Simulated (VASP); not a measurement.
These are PBEsol GGA with spin-orbit coupling, VASP's PBE PAW potentials (set 64) (plane waves; VASP) values and carry that method's errors.

A VASP calculation is set up with these files.

### INCAR
```
# general
SYSTEM         =  HoBi2BrO4
PREC           =  Accurate
ENCUT          =  400   # plane-wave cut-off (eV)
LREAL          =  .FALSE.
LASPH          =  .TRUE.   # aspherical one-centre terms

# electronic loop
EDIFF          =  1E-6   # SCF stop (eV)
NELM           =  100   # most electronic steps
ALGO           =  Normal   # blocked Davidson
LMAXMIX        =  6   # l cut-off of mixed one-centre charges

# smearing
ISMEAR         =  -1   # Fermi-Dirac
SIGMA          =  0.05   # width (eV)

# functional
GGA            =  PS   # PBEsol
GGA_COMPAT     =  .FALSE.

# spin
LSORBIT        =  .TRUE.
LNONCOLLINEAR  =  .TRUE.

# ions
ISIF           =  2   # forces and stress, cell fixed

# output
LWAVE          =  .FALSE.
LCHARG         =  .FALSE.
LORBIT         =  11   # lm-projected
```

File KPOINTS:
```
Regular mesh
0
gamma
 3 3 2
0 0 0
```

File POSCAR:
```
HoBi2BrO4
18.679940
  0.2090772240   0.0000000000   0.0000000000
  0.0000000000   0.2090772240   0.0000000000
  0.0000000000   0.0000000000   0.5000000000
Ho Bi Br O
1 2 1 4
direct
  0.0000000000   0.0000000000   0.0000000000
  0.5000000000   0.5000000000   0.2675300000
  0.5000000000   0.5000000000   0.7324700000
  0.0000000000   0.0000000000   0.5000000000
  0.0000000000   0.5000000000   0.1468200000
  0.0000000000   0.5000000000   0.8531800000
  0.5000000000   0.0000000000   0.1468200000
  0.5000000000   0.0000000000   0.8531800000
```

POTCAR, in this order: Ho Bi_d Br O (PBE.64 set). Program: vasp_ncl. The INCAR's line for the spin-polarised start is left out here.

The resulting files:

### OSZICAR
```
...
DAV:  12    -0.579267264026E+02   -0.27930E+01   -0.13782E+01  2072   0.133E+02    0.841E+01
DAV:  13    -0.588880387600E+02   -0.96131E+00   -0.26411E+00  2248   0.243E+01    0.867E+01
DAV:  14    -0.565021963865E+02    0.23858E+01   -0.22343E+00  2148   0.305E+01    0.927E+01
DAV:  15    -0.550999154310E+02    0.14023E+01   -0.30810E+00  2168   0.337E+01    0.863E+01
DAV:  16    -0.557645053837E+02   -0.66459E+00   -0.68505E-01  2304   0.218E+01    0.985E+01
DAV:  17    -0.559370304661E+02   -0.17253E+00   -0.19388E-01  2304   0.550E+00    0.104E+02
DAV:  18    -0.560364289019E+02   -0.99398E-01   -0.49330E-01  2064   0.114E+01    0.107E+02
DAV:  19    -0.561611706154E+02   -0.12474E+00   -0.39043E-01  2112   0.773E+00    0.111E+02
DAV:  20    -0.564420987941E+02   -0.28093E+00   -0.20961E-01  2216   0.136E+01    0.114E+02
DAV:  21    -0.561783054060E+02    0.26379E+00   -0.51184E-01  2066   0.125E+01    0.112E+02
DAV:  22    -0.561155864540E+02    0.62719E-01   -0.13600E-01  2168   0.665E+00    0.111E+02
DAV:  23    -0.560789268381E+02    0.36660E-01   -0.27765E-02  2384   0.489E+00    0.111E+02
DAV:  24    -0.560538187628E+02    0.25108E-01   -0.12365E-02  2336   0.255E+00    0.111E+02
DAV:  25    -0.560319780163E+02    0.21841E-01   -0.51564E-03  2344   0.181E+00    0.111E+02
DAV:  26    -0.560441035130E+02   -0.12125E-01   -0.64546E-03  2230   0.201E+00    0.113E+02
DAV:  27    -0.561159951863E+02   -0.71892E-01   -0.11022E-02  2032   0.627E+00    0.114E+02
DAV:  28    -0.560863062595E+02    0.29689E-01   -0.43519E-03  2004   0.305E+00    0.113E+02
DAV:  29    -0.559374897508E+02    0.14882E+00   -0.75745E-02  1896   0.155E+01    0.109E+02
DAV:  30    -0.557816795801E+02    0.15581E+00   -0.30404E-01  1952   0.256E+01    0.101E+02
DAV:  31    -0.557826929685E+02   -0.10134E-02   -0.16090E-01  2168   0.115E+01    0.962E+01
DAV:  32    -0.557885810147E+02   -0.58880E-02   -0.67445E-02  2104   0.112E+00    0.968E+01
DAV:  33    -0.557902491908E+02   -0.16682E-02   -0.66885E-03  2304   0.618E-01    0.988E+01
DAV:  34    -0.557903497103E+02   -0.10052E-03   -0.51091E-04  2344   0.126E-01    0.987E+01
DAV:  35    -0.557891603001E+02    0.11894E-02   -0.36744E-04  1888   0.165E+00    0.994E+01
DAV:  36    -0.557833885635E+02    0.57717E-02   -0.11854E-03  2024   0.250E+00    0.100E+02
DAV:  37    -0.557824785362E+02    0.91003E-03   -0.33787E-03  2034   0.300E+00    0.101E+02
DAV:  38    -0.557865250358E+02   -0.40465E-02   -0.71695E-03  1918   0.338E+00    0.101E+02
DAV:  39    -0.557906991459E+02   -0.41741E-02   -0.33575E-03  1922   0.197E+00    0.997E+01
DAV:  40    -0.557979014109E+02   -0.72023E-02   -0.42248E-03  1976   0.388E+00    0.983E+01
DAV:  41    -0.557977999035E+02    0.10151E-03   -0.25922E-03  1764   0.265E-01    0.982E+01
DAV:  42    -0.557976960225E+02    0.10388E-03   -0.32747E-04  2392   0.917E-02    0.983E+01
DAV:  43    -0.557977828284E+02   -0.86806E-04   -0.11714E-05  2050   0.877E-02    0.983E+01
DAV:  44    -0.557979223805E+02   -0.13955E-03   -0.47023E-06  1632   0.898E-02    0.982E+01
DAV:  45    -0.557988391344E+02   -0.91675E-03   -0.19833E-05  1792   0.232E-01    0.979E+01
DAV:  46    -0.558035952526E+02   -0.47561E-02   -0.84727E-04  1920   0.249E+00    0.964E+01
DAV:  47    -0.558070563417E+02   -0.34611E-02   -0.17816E-03  2208   0.273E+00    0.946E+01
DAV:  48    -0.558080256221E+02   -0.96928E-03   -0.14691E-03  2256   0.953E-01    0.940E+01
DAV:  49    -0.558114298374E+02   -0.34042E-02   -0.60075E-04  2016   0.179E+00    0.935E+01
DAV:  50    -0.558114778023E+02   -0.47965E-04   -0.10353E-03  1960   0.162E-01    0.937E+01
DAV:  51    -0.559491691986E+02   -0.13769E+00   -0.86614E-01  1754   0.506E+01    0.794E+01
DAV:  52    -0.560064146051E+02   -0.57245E-01   -0.21027E-01  1992   0.699E+00    0.844E+01
DAV:  53    -0.560084863925E+02   -0.20718E-02   -0.48844E-02  2264   0.233E+00    0.848E+01
DAV:  54    -0.559941321488E+02    0.14354E-01   -0.13065E-02  2188   0.166E+00    0.825E+01
DAV:  55    -0.559867431636E+02    0.73890E-02   -0.10044E-02  1792   0.158E+00    0.823E+01
DAV:  56    -0.557988131975E+02    0.18793E+00   -0.28725E-01  1800   0.203E+01    0.766E+01
DAV:  57    -0.558762778137E+02   -0.77465E-01   -0.20585E-01  2160   0.142E+01    0.825E+01
DAV:  58    -0.560387133918E+02   -0.16244E+00   -0.49493E-01  2038   0.183E+01    0.901E+01
DAV:  59    -0.560170135635E+02    0.21700E-01   -0.12163E-01  2008   0.533E+00    0.866E+01
DAV:  60    -0.558837862864E+02    0.13323E+00   -0.13933E-01  1920   0.148E+01    0.826E+01
DAV:  61    -0.558251372385E+02    0.58649E-01   -0.74016E-01  1880   0.296E+01    0.769E+01
DAV:  62    -0.558415588907E+02   -0.16422E-01   -0.10347E-01  2264   0.836E+00    0.746E+01
DAV:  63    -0.558589101624E+02   -0.17351E-01   -0.37453E-02  2290   0.710E+00    0.769E+01
DAV:  64    -0.558359286578E+02    0.22982E-01   -0.39988E-02  2284   0.686E+00    0.850E+01
DAV:  65    -0.558319983517E+02    0.39303E-02   -0.17438E-02  2288   0.333E+00    0.841E+01
DAV:  66    -0.558255553809E+02    0.64430E-02   -0.20132E-02  2080   0.951E+00    0.835E+01
DAV:  67    -0.558216890405E+02    0.38663E-02   -0.28537E-02  2106   0.112E+01    0.868E+01
DAV:  68    -0.558379052146E+02   -0.16216E-01   -0.47676E-02  2240   0.795E+00    0.895E+01
DAV:  69    -0.558265553427E+02    0.11350E-01   -0.19845E-02  2156   0.444E+00    0.871E+01
DAV:  70    -0.558139130893E+02    0.12642E-01   -0.51411E-02  1850   0.114E+01    0.836E+01
DAV:  71    -0.558203903932E+02   -0.64773E-02   -0.50944E-02  1888   0.113E+01    0.855E+01
DAV:  72    -0.558287118114E+02   -0.83214E-02   -0.10216E-02  2200   0.139E+00    0.835E+01
DAV:  73    -0.558208961926E+02    0.78156E-02   -0.67507E-03  2154   0.160E+00    0.804E+01
DAV:  74    -0.558100782817E+02    0.10818E-01   -0.40529E-03  2052   0.249E+00    0.775E+01
DAV:  75    -0.558094142232E+02    0.66406E-03   -0.19135E-03  2000   0.672E-01    0.761E+01
DAV:  76    -0.559413252559E+02   -0.13191E+00   -0.18252E-01  1936   0.189E+01    0.858E+01
DAV:  77    -0.559123708082E+02    0.28954E-01   -0.70265E-02  2042   0.112E+01    0.875E+01
DAV:  78    -0.558453739567E+02    0.66997E-01   -0.37063E-02  1844   0.127E+01    0.830E+01
DAV:  79    -0.558160827765E+02    0.29291E-01   -0.74047E-02  2184   0.801E+00    0.778E+01
DAV:  80    -0.558104907141E+02    0.55921E-02   -0.16587E-02  2288   0.270E+00    0.774E+01
DAV:  81    -0.558082185792E+02    0.22721E-02   -0.61117E-03  2234   0.336E+00    0.771E+01
DAV:  82    -0.558046807918E+02    0.35378E-02   -0.30946E-02  2284   0.296E+00    0.771E+01
DAV:  83    -0.558077079062E+02   -0.30271E-02   -0.51467E-03  2268   0.168E+00    0.774E+01
DAV:  84    -0.557940730289E+02    0.13635E-01   -0.35672E-03  2116   0.134E+00    0.767E+01
DAV:  85    -0.557940733112E+02   -0.28228E-06   -0.89987E-04  2332   0.297E-01    0.769E+01
DAV:  86    -0.558736259482E+02   -0.79553E-01   -0.45199E-01  1986   0.132E+01    0.303E+01
DAV:  87    -0.558651313703E+02    0.84946E-02   -0.56161E-02  2208   0.656E+00    0.301E+01
DAV:  88    -0.558903385117E+02   -0.25207E-01   -0.51837E-02  2106   0.807E+00    0.302E+01
DAV:  89    -0.559222106148E+02   -0.31872E-01   -0.40849E-02  1950   0.640E+00    0.272E+01
DAV:  90    -0.559152223954E+02    0.69882E-02   -0.63801E-02  2032   0.636E+00    0.245E+01
DAV:  91    -0.558130582928E+02    0.10216E+00   -0.57287E-02  2004   0.884E+00    0.225E+01
DAV:  92    -0.557461491621E+02    0.66909E-01   -0.23652E-02  2290   0.479E+00    0.230E+01
DAV:  93    -0.557487711973E+02   -0.26220E-02   -0.13425E-02  1946   0.446E-01    0.228E+01
DAV:  94    -0.557537582643E+02   -0.49871E-02   -0.16021E-03  2262   0.913E-01    0.221E+01
DAV:  95    -0.557245596807E+02    0.29199E-01   -0.15424E-03  2008   0.141E+00    0.220E+01
DAV:  96    -0.560210089762E+02   -0.29645E+00   -0.18389E-01  1954   0.320E+01    0.139E+01
DAV:  97    -0.559585505552E+02    0.62458E-01   -0.47042E-02  2056   0.139E+01    0.138E+01
DAV:  98    -0.559676407843E+02   -0.90902E-02   -0.71618E-02  2028   0.869E+00    0.135E+01
DAV:  99    -0.559580961321E+02    0.95447E-02   -0.28764E-02  2276   0.354E+00    0.118E+01
DAV: 100    -0.559075418758E+02    0.50554E-01   -0.37145E-02  2050   0.584E+00
   1 F= -.55907542E+02 E0= -.55898215E+02  d E =-.186546E-01  mag=    -0.0000    -0.0000     4.0737
```

File OUTCAR:
```
------------------------ aborting loop EDIFF was not reached (unconverged)  ----------------------------
  FORCE on cell =-STRESS in cart. coord.  units (eV):
  Direction    XX          YY          ZZ          XY          YZ          ZX
  --------------------------------------------------------------------------------------
  Total       -2.2544945     -2.2544945      0.2628558      0.0000058      0.0000000     -0.0000000
  in kB      -25.3541982    -25.3541982      2.9560946      0.0000648      0.0000000     -0.0000000
  external PRESSURE =     -15.9174339 kB  Pullay stress =       0.0000000 kB
  volume of cell :      142.47
      direct lattice vectors                 reciprocal lattice vectors
     3.905550000  0.000000000  0.000000000     0.256045883  0.000000000  0.000000000
     0.000000000  3.905550000  0.000000000     0.000000000  0.256045883  0.000000000
     0.000000000  0.000000000  9.339970000     0.000000000  0.000000000  0.107066725
 POSITION                                       TOTAL-FORCE (eV/Angst)
 -----------------------------------------------------------------------------------
      0.00000      0.00000      0.00000        -0.000000      0.000000      0.000000
      1.95277      1.95277      2.49872        -0.000000      0.000000      0.035896
      1.95277      1.95277      6.84125        -0.000000      0.000000     -0.035896
      0.00000      0.00000      4.66998        -0.000000      0.000000      0.000000
      0.00000      1.95277      1.37129         0.000000     -0.000000     -0.139272
      0.00000      1.95277      7.96868         0.000000      0.000000      0.139272
      1.95277      0.00000      1.37129         0.000000      0.000000     -0.139272
      1.95277      0.00000      7.96868        -0.000000     -0.000000      0.139272
 -----------------------------------------------------------------------------------
    total drift:                               -0.000000      0.000000      0.000000
  FREE ENERGIE OF THE ION-ELECTRON SYSTEM (eV)
  ---------------------------------------------------
  free  energy   TOTEN  =       -55.9075418758 eV

  energy  without entropy=      -55.8888873257  energy(sigma->0) =      -55.89821460

 total charge

# of ion       s       p       d       f       tot
--------------------------------------------------
    1        2.059   5.810   0.445  10.201  18.514
    2        1.585   0.938  10.024   0.000  12.546
    3        1.585   0.938  10.024   0.000  12.546
    4        1.602   3.210   0.007   0.000   4.818
    5        1.592   3.419   0.000   0.000   5.011
    6        1.592   3.419   0.000   0.000   5.011
    7        1.592   3.419   0.000   0.000   5.011
    8        1.592   3.419   0.000   0.000   5.011
--------------------------------------------------
tot         13.198  24.572  20.498  10.201  68.469

 magnetization (x)

# of ion       s       p       d       f       tot
--------------------------------------------------
    1        0.000   0.000   0.000  -0.000  -0.000
    2        0.000   0.000   0.000   0.000   0.000
    3        0.000   0.000   0.000   0.000   0.000
    4        0.000  -0.000   0.000   0.000  -0.000
    5        0.000   0.000   0.000   0.000   0.000
    6        0.000   0.000   0.000   0.000   0.000
    7        0.000   0.000   0.000   0.000   0.000
    8        0.000   0.000   0.000   0.000   0.000
--------------------------------------------------
tot          0.000   0.000   0.000  -0.000   0.000

 magnetization (y)

# of ion       s       p       d       f       tot
--------------------------------------------------
    1        0.000   0.000   0.000  -0.000   0.000
    2        0.000   0.000   0.000   0.000   0.000
    3        0.000   0.000   0.000   0.000   0.000
    4        0.000  -0.000   0.000   0.000  -0.000
    5        0.000   0.000   0.000   0.000   0.000
    6        0.000   0.000   0.000   0.000   0.000
    7        0.000   0.000   0.000   0.000   0.000
    8        0.000   0.000   0.000   0.000   0.000
--------------------------------------------------
tot          0.000   0.000   0.000  -0.000   0.000

 magnetization (z)

# of ion       s       p       d       f       tot
--------------------------------------------------
    1        0.001  -0.024   0.013   3.638   3.629
    2        0.002  -0.001   0.000   0.000   0.001
    3        0.002  -0.001   0.000   0.000   0.001
    4        0.000   0.004  -0.000   0.000   0.004
    5        0.001   0.041   0.000   0.000   0.042
    6        0.001   0.041   0.000   0.000   0.042
    7        0.001   0.041   0.000   0.000   0.042
    8        0.001   0.041   0.000   0.000   0.042
--------------------------------------------------
tot          0.009   0.141   0.014   3.638   3.801

 Ion:    1  E_soc:     -2.1154838

 Ion:    2  E_soc:     -1.0540440

 Ion:    3  E_soc:     -1.0540440

 Ion:    4  E_soc:     -0.0535646

 Ion:    5  E_soc:     -0.0008334

 Ion:    6  E_soc:     -0.0008334

 Ion:    7  E_soc:     -0.0008334

 Ion:    8  E_soc:     -0.0008334
```
(Selected blocks of OUTCAR.)

stdout:
```
...
DAV:  81    -0.558082185792E+02    0.22721E-02   -0.61117E-03  2234   0.336E+00    0.771E+01
DAV:  82    -0.558046807918E+02    0.35378E-02   -0.30946E-02  2284   0.296E+00    0.771E+01
DAV:  83    -0.558077079062E+02   -0.30271E-02   -0.51467E-03  2268   0.168E+00    0.774E+01
DAV:  84    -0.557940730289E+02    0.13635E-01   -0.35672E-03  2116   0.134E+00    0.767E+01
DAV:  85    -0.557940733112E+02   -0.28228E-06   -0.89987E-04  2332   0.297E-01    0.769E+01
DAV:  86    -0.558736259482E+02   -0.79553E-01   -0.45199E-01  1986   0.132E+01    0.303E+01
DAV:  87    -0.558651313703E+02    0.84946E-02   -0.56161E-02  2208   0.656E+00    0.301E+01
DAV:  88    -0.558903385117E+02   -0.25207E-01   -0.51837E-02  2106   0.807E+00    0.302E+01
DAV:  89    -0.559222106148E+02   -0.31872E-01   -0.40849E-02  1950   0.640E+00    0.272E+01
DAV:  90    -0.559152223954E+02    0.69882E-02   -0.63801E-02  2032   0.636E+00    0.245E+01
DAV:  91    -0.558130582928E+02    0.10216E+00   -0.57287E-02  2004   0.884E+00    0.225E+01
DAV:  92    -0.557461491621E+02    0.66909E-01   -0.23652E-02  2290   0.479E+00    0.230E+01
DAV:  93    -0.557487711973E+02   -0.26220E-02   -0.13425E-02  1946   0.446E-01    0.228E+01
DAV:  94    -0.557537582643E+02   -0.49871E-02   -0.16021E-03  2262   0.913E-01    0.221E+01
DAV:  95    -0.557245596807E+02    0.29199E-01   -0.15424E-03  2008   0.141E+00    0.220E+01
DAV:  96    -0.560210089762E+02   -0.29645E+00   -0.18389E-01  1954   0.320E+01    0.139E+01
DAV:  97    -0.559585505552E+02    0.62458E-01   -0.47042E-02  2056   0.139E+01    0.138E+01
DAV:  98    -0.559676407843E+02   -0.90902E-02   -0.71618E-02  2028   0.869E+00    0.135E+01
DAV:  99    -0.559580961321E+02    0.95447E-02   -0.28764E-02  2276   0.354E+00    0.118E+01
DAV: 100    -0.559075418758E+02    0.50554E-01   -0.37145E-02  2050   0.584E+00

 -----------------------------------------------------------------------------
|                                                                             |
|           W    W    AA    RRRRR   N    N  II  N    N   GGGG   !!!           |
|           W    W   A  A   R    R  NN   N  II  NN   N  G    G  !!!           |
|           W    W  A    A  R    R  N N  N  II  N N  N  G       !!!           |
|           W WW W  AAAAAA  RRRRR   N  N N  II  N  N N  G  GGG   !            |
|           WW  WW  A    A  R   R   N   NN  II  N   NN  G    G                |
|           W    W  A    A  R    R  N    N  II  N    N   GGGG   !!!           |
|                                                                             |
|     The electronic self-consistency was not achieved in the given           |
|     number of steps (NELM). The forces and other quantities evaluated       |
|     might not be reliable so examine the results carefully. If you find     |
|     spurious results, we suggest increasing NELM, if you were close to      |
|     convergence or switching to a different ALGO or adjusting the           |
|     density mixing parameters otherwise.                                    |
|                                                                             |
 -----------------------------------------------------------------------------

   1 F= -.55907542E+02 E0= -.55898215E+02  d E =-.186546E-01  mag=    -0.0000    -0.0000     4.0737
```

The run did not converge; its last values are not results.

At this cut-off the stress carries a Pulay error, which pulls relaxed volumes low. The run has a spin-polarised start.

The structure comes from a computed database's HoBi2BrO4 entry; how it stands against other phases isn't given here. The cell was not relaxed at this level. The k-mesh is coarse (spacing up to 0.54 per Å, 2π included), so the numbers may not be converged in it. The run is one of a series of settings (GGA_COMPAT = .FALSE., ISPIN removed, LNONCOLLINEAR = .TRUE., LSORBIT = .TRUE., another spin-polarised start, program vasp_ncl against the base run), some of them coarse on purpose.
